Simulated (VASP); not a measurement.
A convergence study with VASP on HgS (zinc blende): one setting is varied, all else stays as given below, so the limit is that of these other settings. The cell's lengths are 1 % over those of the tabulated start and one atom is moved, so it is off equilibrium.

```
CELL_PARAMETERS angstrom
      0.00000     2.95425     2.95425
      2.95425     0.00000     2.95425
      2.95425     2.95425     0.00000
ATOMIC_POSITIONS crystal
  Hg 0.00000 0.00000 0.00000
  S  0.23974 0.26026 0.26026
```

Method: PBE GGA, VASP's PBE PAW potentials (set 64) (plane waves; VASP). The tightest run used: 1000 eV cut-off, 9×9×9 Γ-centred mesh, Gaussian smearing of 0.050 eV, potentials Hg S.

The reference is ENCUT = 1000, which took about 3 core-minutes. Times come from single runs on busy shared machines, so they are rough: good to a factor of about 2.

Problem. Of the settings ENCUT = 150; ENCUT = 200; ENCUT = 250; ENCUT = 300; ENCUT = 350; ENCUT = 400; ENCUT = 450; ENCUT = 500; ENCUT = 550; ENCUT = 600; ENCUT = 650; ENCUT = 700; ENCUT = 750; ENCUT = 800; ENCUT = 850; ENCUT = 1000, which is the lowest that keeps the difference from the reference in the stress, largest component (GPa) within 0.2 from there on, and what does it cost?

Solution. ENCUT = 400; its cost over the reference is about 1/5.
```
setting       difference in the stress, largest component (GPa)  cost over the reference
------------  -------------------------------------------------  -----------------------
ENCUT = 150                                              113.12               about 1/20
ENCUT = 200                                               13.52               about 1/20
ENCUT = 250                                                0.81               about 1/10
ENCUT = 300                                                0.50               about 1/10
ENCUT = 350                                                0.34                about 1/6
ENCUT = 400                                                0.06                about 1/5
ENCUT = 450                                                0.02                about 1/4
ENCUT = 500                                                0.06                about 1/4
ENCUT = 550                                                0.05                about 1/5
ENCUT = 600                                                0.01                about 1/3
ENCUT = 650                                                0.00                about 1/3
ENCUT = 700                                                0.00                about 1/3
ENCUT = 750                                                0.01                about 1/2
ENCUT = 800                                                0.01     within a factor of 2
ENCUT = 850                                                0.01     within a factor of 2
ENCUT = 1000                                               0.00                reference
```

Left out are rungs that failed or repeat a setting and relaxations that didn't move; long series are thinned to 24 rows.

The compound is HgS in the zinc blende structure, metacinnabar; cinnabar is the stable form. The cell was not relaxed at this level, it is distorted from the ideal structure.
